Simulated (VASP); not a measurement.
# CaMg2H5 (P4/mmm) in VASP: notebook, part 2 of 2

VASP 6.6.1.

### 3 Relaxation of cell and atoms, PBE

This run uses another cell than the first one, of 12.94 Å³/atom, 1.021 times its volume.

File INCAR:

```
SYSTEM = CaMg2H5
PREC = Accurate
ENCUT = 600
EDIFF = 1E-6
ISMEAR = -1
SIGMA = 0.05
LREAL = .False.
LASPH = .True.
NELM = 80
ALGO = Normal
ISIF = 3
LWAVE = .False.
LCHARG = .False.
GGA = PE
IBRION = 2
NSW = 90
EDIFFG = -0.015
```

File KPOINTS:

```
regular mesh
0
Gamma
  7 7 4
  0 0 0
```

File POSCAR:

```
CaMg2H5
1.0
    3.6910000000      0.0000000000      0.0000000000
    0.0000000000      3.6910000000      0.0000000000
    0.0000000000      0.0000000000      7.5960000000
Ca Mg H
1 2 5
Direct
    0.0000000000      0.0000000000      0.0000000000
    0.5000000000      0.5000000000      0.7017000000
    0.5000000000      0.5000000000      0.2983000000
    0.5000000000      0.0000000000      0.7811000000
    0.5000000000      0.0000000000      0.2189000000
    0.0000000000      0.5000000000      0.7811000000
    0.0000000000      0.5000000000      0.2189000000
    0.5000000000      0.5000000000      0.0000000000
```

Potentials or basis: VASP PAW PBE potentials, release 64 (Ca_sv, Mg, H).

Launch:

```bash
> cat potpaw_PBE.64/Ca_sv/POTCAR potpaw_PBE.64/Mg/POTCAR potpaw_PBE.64/H/POTCAR > POTCAR
> mpirun -np 1 vasp_std > vasp.out
```

OUTCAR:

```text
SYSTEM = CaMg2H5
   PREC = Accurate
   ENCUT = 600
   EDIFF = 1E-6
   ISMEAR = -1
   LREAL = .False.
   LASPH = .True.
   NELM = 80
   ISIF = 3
   GGA = PE
   IBRION = 2
   NSW = 90
   EDIFFG = -0.015

 ion  position               nearest neighbor table
   1  0.000  0.000  0.000-
   2  0.500  0.500  0.702-   4 1.94   6 1.94   4 1.94   6 1.94   8 2.27   3 3.06
   3  0.500  0.500  0.298-   5 1.94   7 1.94   5 1.94   7 1.94   8 2.27   2 3.06
   4  0.500  0.000  0.781-   2 1.94   2 1.94
   5  0.500  0.000  0.219-   3 1.94   3 1.94
   6  0.000  0.500  0.781-   2 1.94   2 1.94
   7  0.000  0.500  0.219-   3 1.94   3 1.94
   8  0.500  0.500  0.000-   2 2.27   3 2.27

  LATTYP: Found a simple tetragonal cell.
 ALAT       =     3.6910000000
 C/A-ratio  =     2.0579788675

  Lattice vectors:

 A1 = (   3.6910000000,   0.0000000000,   0.0000000000)
 A2 = (   0.0000000000,   3.6910000000,   0.0000000000)
 A3 = (   0.0000000000,   0.0000000000,   7.5960000000)

Analysis of symmetry for initial positions (statically):
=====================================================================
 Subroutine PRICEL returns:
 Original cell was already a primitive cell.

 Routine SETGRP: Setting up the symmetry group for a
 simple tetragonal supercell.

 Subroutine GETGRP returns: Found 16 space group operations
 (whereof 16 operations were pure point group operations)
 out of a pool of 16 trial point group operations.

The static configuration has the point symmetry D_4h.

Analysis of symmetry for dynamics (positions and initial velocities):
=====================================================================
 Subroutine PRICEL returns:
 Original cell was already a primitive cell.

 Routine SETGRP: Setting up the symmetry group for a
 simple tetragonal supercell.

 Subroutine GETGRP returns: Found 16 space group operations
 (whereof 16 operations were pure point group operations)
 out of a pool of 16 trial point group operations.

The dynamic configuration has the point symmetry D_4h.

 Subroutine INISYM returns: Found 16 space group operations
 (whereof 16 operations are pure point group operations),
 and found     1 'primitive' translations

----------------------------------------------------------------------------------------

                                     Primitive cell

  volume of cell :     103.4840

  direct lattice vectors                    reciprocal lattice vectors
     3.691000000  0.000000000  0.000000000     0.270929287  0.000000000  0.000000000
     0.000000000  3.691000000  0.000000000     0.000000000  0.270929287  0.000000000
     0.000000000  0.000000000  7.596000000     0.000000000  0.000000000  0.131648236

  length of vectors
     3.691000000  3.691000000  7.596000000     0.270929287  0.270929287  0.131648236

  position of ions in fractional coordinates (direct lattice)
     0.000000000  0.000000000  0.000000000
     0.500000000  0.500000000  0.701700000
     0.500000000  0.500000000  0.298300000
     0.500000000  0.000000000  0.781100000
     0.500000000  0.000000000  0.218900000
     0.000000000  0.500000000  0.781100000
[... 82 lines left out ...]
   LASPH  =      T    aspherical Exc in radial PAW
   ENCUT  =  600.0 eV  44.10 Ry    6.64 a.u.   7.37  7.37 15.17*2*pi/ulx,y,z
   NELM   =     80;   NELMIN=  2; NELMDL= -5     # of ELM steps
   EDIFF  = 0.1E-05   stopping-criterion for ELM
   LREAL  =      F    real-space projection
   EDIFFG = -.1E-01   stopping-criterion for IOM
   NSW    =     90    number of steps for IOM
   IBRION =      2    ionic relax: 0-MD 1-quasi-New 2-CG
   NFREE  =      1    steps in history (QN), initial steepest desc. (CG)
   ISIF   =      3    stress and relaxation
   ISYM   =      2    0-nonsym 1-usesym 2-fastsym
   POTIM  = 0.5000    time-step for ionic-motion
   TEBEG  =    0.0;   TEEND  =   0.0 temperature during run
   PSTRESS=    0.0 pullay stress
   NELECT =      19.0000    total number of electrons
   NUPDOWN=      -1.0000    fix difference up-down
   EMIN   =  10.00;   EMAX   =-10.00  energy-range for DOS
   EFERMI =   0.00;   METHOD = LEGACY
   ISMEAR =    -1;   SIGMA  =   0.05  broadening in eV -4-tet -1-fermi 0-gaus
   EFERMI_NEDOS =   21; number of points for ismear=-14 and -15
   IALGO  =     38    algorithm
   IMIX   =      4    mixing-type and parameters
     AMIX     =   0.40;   BMIX     =  1.00
     AMIX_MAG =   1.60;   BMIX_MAG =  1.00
  volume/ion in A,a.u.               =      12.94        87.29
  Fermi-wavevector in a.u.,A,eV,Ry     =   0.930469  1.758331 11.779539  0.865772
  Thomas-Fermi vector in A             =   2.056860
   LORBIT       =      0    0 simple, 1 ext, 2 COOP (PROOUT), +10 PAW based schemes
   GGA     = PE    functional components
   LHFCALC =     F    Hartree Fock is set to
   AEXX    =    0.0000 exact exchange contribution
   IVDW    =     0    specifies the selected vdW correction
   LEPSILON=     F    determine dielectric tensor
   LRPA    =     F    only Hartree local field effects (RPA)
 conjugate gradient relaxation of ions
 non-spin polarized calculation
  energy-cutoff  :      600.00
  volume of cell :      103.48
 maximum number of plane-waves:      3503
 NGX is ok and might be reduce to    30
   NGX = 15   NGY = 15   NGZ = 31

--------------------------------------- Ionic step        1  -------------------------------------------

 number of electron      19.0000000 magnetization

 Free energy of the ion-electron system (eV)
  ---------------------------------------------------
  ext. energy  EPLUGINS =         0.00000000
  ---------------------------------------------------
  free energy    TOTEN  =       -23.29461925 eV

  energy without entropy =      -23.27884369  energy(sigma->0) =      -23.28673147

------------------------ aborting loop because EDIFF is reached ----------------------------------------

  FORCE on cell =-STRESS in cart. coord.  units (eV):
  Direction    XX          YY          ZZ          XY          YZ          ZX
  --------------------------------------------------------------------------------------
  -------------------------------------------------------------------------------------
  Total       -2.0479881     -2.0479881      0.3557434      0.0000000      0.0000000      0.0000000
  in kB      -31.7077161    -31.7077161      5.5077523      0.0000000      0.0000000      0.0000000
  external PRESSURE =     -19.3025599 kB  Pullay stress =       0.0000000 kB
[... 107 lines left out ...]
  FREE ENERGIE OF THE ION-ELECTRON SYSTEM (eV)
  ---------------------------------------------------
  free  energy   TOTEN  =       -23.3907085834 eV

  energy  without entropy=      -23.3824881773  energy(sigma->0) =      -23.38659838

[... ionic steps 4 to 11 ...]

--------------------------------------- Ionic step       12  -------------------------------------------

 number of electron      18.9999996 magnetization

------------------------ aborting loop because EDIFF is reached ----------------------------------------
[... 79 lines left out ...]
--------------------------------------- Ionic step       14  -------------------------------------------

 number of electron      18.9999996 magnetization

 Free energy of the ion-electron system (eV)
  ---------------------------------------------------
  ext. energy  EPLUGINS =         0.00000000
  ---------------------------------------------------
  free energy    TOTEN  =       -23.45144541 eV

  energy without entropy =      -23.44367193  energy(sigma->0) =      -23.44755867

 E-fermi :   1.8640     XC(G=0):  -8.2915

 val. band max:        1.8391846881   @ k =   0.4286   0.0000   0.5000
 cond. band min:       1.9048045819   @ k =   0.2857   0.0000   0.0000
 fundamental gap:      0.0656198938
 Fermi energy:         1.8639883029

 k-point     1 :       0.0000    0.0000    0.0000
  band No.  band energies     occupation
      1     -39.0444      2.00000
      2     -20.1224      2.00000
      3     -19.9791      2.00000
      4     -19.9791      2.00000
      5      -6.4985      2.00000
      6      -4.9693      2.00000
      7      -1.9324      2.00000
      8      -0.4768      2.00000
      9       0.4726      2.00000
     10       1.3800      1.99987
     11       5.0692      0.00000
     12       5.2499      0.00000
     13       5.2499      0.00000
     14       5.4943      0.00000
[... 377 lines left out ...]
      1     -39.0283      2.00000
      2     -20.1926      2.00000
      3     -20.0891      2.00000
      4     -19.9609      2.00000
      5      -4.4965      2.00000
      6      -3.8052      2.00000
      7      -2.9975      2.00000
      8      -2.3905      2.00000
      9       0.0519      2.00000
     10       1.8392      1.24307
     11       3.7197      0.00000
     12       4.2269      0.00000
     13       5.0370      0.00000
     14       5.8817      0.00000

 [... further k-points ...]
[... 5 lines left out ...]
  --------------------------------------------------------------------------------------
  -------------------------------------------------------------------------------------
  Total       -0.0003067     -0.0003067      0.0241124      0.0000000      0.0000000      0.0000000
  in kB       -0.0048552     -0.0048552      0.3817185      0.0000000      0.0000000      0.0000000
  external PRESSURE =       0.1240027 kB  Pullay stress =       0.0000000 kB
[... 23 lines left out ...]
  FREE ENERGIE OF THE ION-ELECTRON SYSTEM (eV)
  ---------------------------------------------------
  free  energy   TOTEN  =       -23.4514454079 eV

  energy  without entropy=      -23.4436719287  energy(sigma->0) =      -23.44755867

 reached required accuracy - stopping structural energy minimisation
```

Wall time 3.5 min (1 thread of Intel Xeon 6975P-C (Granite Rapids), shared host); peak memory 0.28 GiB.

Results:

```yaml
Free_energy: -23.4514 eV
Relaxed_volume: 12.65 Å³/atom
Relaxed_cell: a = 3.568 Å, b = 3.568 Å, c = 7.949 Å, α = 90.00°, β = 90.00°, γ = 90.00°
Space_group_after_relaxing_to_0.05_Å: P4/mmm (No. 123)
Energy_gained_by_relaxing: 19.6 meV/atom
Ionic_steps: 14
Pressure_after_relaxing: 0.0 GPa
```

The path:
```csv
step,energy change (eV),largest force (eV/Å),pressure (GPa),volume (Å³)
1,0.0000,0.5812,-1.93,103.48
2,-0.0674,0.3069,-0.84,101.16
3,-0.0961,0.1886,0.54,98.75
4,-0.0964,0.1966,0.72,98.47
5,-0.1127,0.1772,0.56,98.96
6,-0.1440,0.1139,0.10,100.41
7,-0.1321,0.1030,-0.60,103.19
8,-0.1513,0.0590,-0.18,101.44
9,-0.1545,0.0311,-0.04,101.06
10,-0.1559,0.0367,0.15,100.58
11,-0.1566,0.0299,0.01,101.02
12,-0.1567,0.0261,-0.07,101.27
13,-0.1568,0.0159,0.06,101.16
14,-0.1568,0.0010,0.01,101.21
```

Final structure:
```yaml
crystal:
  lattice:
    - [3.56816, 0.00000, 0.00000]
    - [0.00000, 3.56816, 0.00000]
    - [0.00000, 0.00000, 7.94913]
  atoms:
    - { symbol: Ca, position: [0.00000, 0.00000, 0.00000] }
    - { symbol: Mg, position: [0.50000, 0.50000, 0.71594] }
    - { symbol: Mg, position: [0.50000, 0.50000, 0.28406] }
    - { symbol: H, position: [0.50000, 0.00000, 0.79554] }
    - { symbol: H, position: [0.50000, 0.00000, 0.20446] }
    - { symbol: H, position: [0.00000, 0.50000, 0.79554] }
    - { symbol: H, position: [0.00000, 0.50000, 0.20446] }
    - { symbol: H, position: [0.50000, 0.50000, 0.00000] }
```
